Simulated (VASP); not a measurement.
Here is a VASP 6.6.1 calculation.

Contents of INCAR:

```
  ALGO = Fast
  DIPOL = 0.5 0.5 0.499
  EDIFF = 1E-6
  ENCUT = 520
  GGA = PE
  IDIPOL = 3
  ISIF = 2
  ISMEAR = 0
  IVDW = 12
  LASPH = True
  LCHARG = True
  LDIPOL = True
  LELF = True
  LREAL = False
  LVACPOTAV = True
  LVHAR = True
  LWAVE = False
  NBANDS = 23
  NELM = 100
  PREC = Accurate
  SIGMA = 0.02
```

KPOINTS

```
k-points
0
Gamma
  9 9 1
```

The input POSCAR:

```
SnGeH2
1.0
    4.3655158702      0.0000000000      0.0000000000
   -2.1827579351      3.7806476442      0.0000000000
    0.0000000000      0.0000000000     32.0000000000
Ge Sn H
1 1 2
Direct
    0.3333333333      0.6666666667      0.5122234139
    0.6666666667      0.3333333333      0.4876396366
    0.3333333333      0.6666666667      0.5607365158
    0.6666666667      0.3333333333      0.4334629338
```

Potentials or basis: VASP PAW PBE potentials, release 64 (Ge_d, Sn_d, H).

Run with:

```console
$ cat potpaw_PBE.64/Ge_d/POTCAR potpaw_PBE.64/Sn_d/POTCAR potpaw_PBE.64/H/POTCAR > POTCAR
$ mpirun -np 1 vasp_std > vasp.out
```

Q: Estimate the band gap on the k mesh.

A: 0.71 eV, direct.

Q: What does it give for the ionisation potential of the upper face?

A: 4.84 eV.

Q: Predict the largest force.

A: 0.026 eV/Å.

Forces on the atoms (eV/Å):
```
Ge   0.000  0.000  0.026
Sn   0.000  0.000 -0.018
H    0.000  0.000 -0.024
H    0.000  0.000  0.016
```

Caveat: spin-orbit coupling is left out, which moves the levels of the heavy elements. PBE gaps usually lie below the measured ones, often by a third to a half.

Time and hardware: the PBE+D3(BJ) single point behind this (4 atoms in its input) took 2.2 min of wall time on one MPI rank of Intel Xeon 6975P-C (Granite Rapids). The host was shared, so the time is rough.
